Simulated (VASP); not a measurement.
Computed with PBE GGA, VASP's PBE PAW potentials (set 64) (plane waves; VASP).

VASP input:

### INCAR
```
ALGO=Normal
EDIFF=1E-7
ENCUT=480
GGA=PE
ISIF=2
ISMEAR=1
LASPH=.TRUE.
LCHARG=.FALSE.
LMAXMIX=6
LREAL=.FALSE.
LWAVE=.FALSE.
NELM=100
PREC=Accurate
SIGMA=0.1
SYSTEM=Hf
```

File KPOINTS:
```
Automatic mesh
0
Gamma
12 12 8
0 0 0
```

**POSCAR**
```
Hf
3.2334020
  0.5147757864  -0.8573248118   0.0000000000
  0.5147757864   0.8573248118   0.0000000000
  0.0000000000   0.0000000000   1.6270980400
Hf
2
Direct
  0.3333330000   0.6666670000   0.2500000000
  0.6666670000   0.3333330000   0.7500000000
```

POTCAR, in this order: Hf_pv (PBE.64 set). Program: vasp_std.

Output

OSZICAR:
```
       N       E                     dE             d eps       ncg     rms          rms(c)
DAV:   1     0.443224997409E+02    0.44322E+02   -0.11243E+04  6084   0.126E+03
DAV:   2    -0.185863328186E+02   -0.62909E+02   -0.61777E+02  7448   0.256E+02
DAV:   3    -0.205397844253E+02   -0.19535E+01   -0.19152E+01  8212   0.300E+01
DAV:   4    -0.205596210090E+02   -0.19837E-01   -0.19825E-01  7028   0.377E+00
DAV:   5    -0.205599839545E+02   -0.36295E-03   -0.36291E-03  8544   0.402E-01    0.614E+01
DAV:   6    -0.199559507225E+02    0.60403E+00   -0.62011E-01  6350   0.586E+00    0.363E+01
DAV:   7    -0.197533898349E+02    0.20256E+00   -0.10292E+00  6582   0.719E+00    0.192E+00
DAV:   8    -0.197405799798E+02    0.12810E-01   -0.71492E-02  6620   0.199E+00    0.570E-01
DAV:   9    -0.197406966813E+02   -0.11670E-03   -0.14990E-03  8422   0.321E-01    0.240E-01
DAV:  10    -0.197406815303E+02    0.15151E-04   -0.41557E-05  7446   0.511E-02    0.173E-01
DAV:  11    -0.197406860556E+02   -0.45252E-05   -0.62964E-06  7960   0.222E-02    0.138E-02
DAV:  12    -0.197406863301E+02   -0.27450E-06   -0.80799E-07  7238   0.656E-03    0.551E-03
DAV:  13    -0.197406862440E+02    0.86096E-07   -0.46801E-08  5056   0.200E-03
   1 F= -.19740686E+02 E0= -.19740650E+02  d E =-.109510E-03
```

OUTCAR:
```
------------------------ aborting loop because EDIFF is reached ----------------------------------------
  FORCE on cell =-STRESS in cart. coord.  units (eV):
  Direction    XX          YY          ZZ          XY          YZ          ZX
  --------------------------------------------------------------------------------------
  Total       -2.7294340     -1.2819224     -2.7280196      0.0000000      0.0000000      0.0000000
  in kB      -90.0734622    -42.3044423    -90.0267845      0.0000000      0.0000000      0.0000000
  external PRESSURE =     -74.1348963 kB  Pullay stress =       0.0000000 kB
  volume of cell :       48.55
      direct lattice vectors                 reciprocal lattice vectors
     1.664477057 -2.772075761  0.000000000     0.300394648 -0.180370251  0.000000000
     1.664477057  2.772075761  0.000000000     0.300394648  0.180370251  0.000000000
     0.000000000  0.000000000  5.261062057     0.000000000  0.000000000  0.190075690
 POSITION                                       TOTAL-FORCE (eV/Angst)
 -----------------------------------------------------------------------------------
      1.66448      0.92403      1.31527         0.000000      0.083954      0.000000
      1.66448     -0.92403      3.94580         0.000000     -0.083954     -0.000000
 -----------------------------------------------------------------------------------
    total drift:                               -0.000000     -0.000000      0.000000
  FREE ENERGIE OF THE ION-ELECTRON SYSTEM (eV)
  ---------------------------------------------------
  free  energy   TOTEN  =       -19.7406862440 eV

  energy  without entropy=      -19.7405767341  energy(sigma->0) =      -19.74064974
```
(Selected blocks of OUTCAR.)

The compound is Hf in the hcp structure. This cell was strained or had an atom moved on purpose.
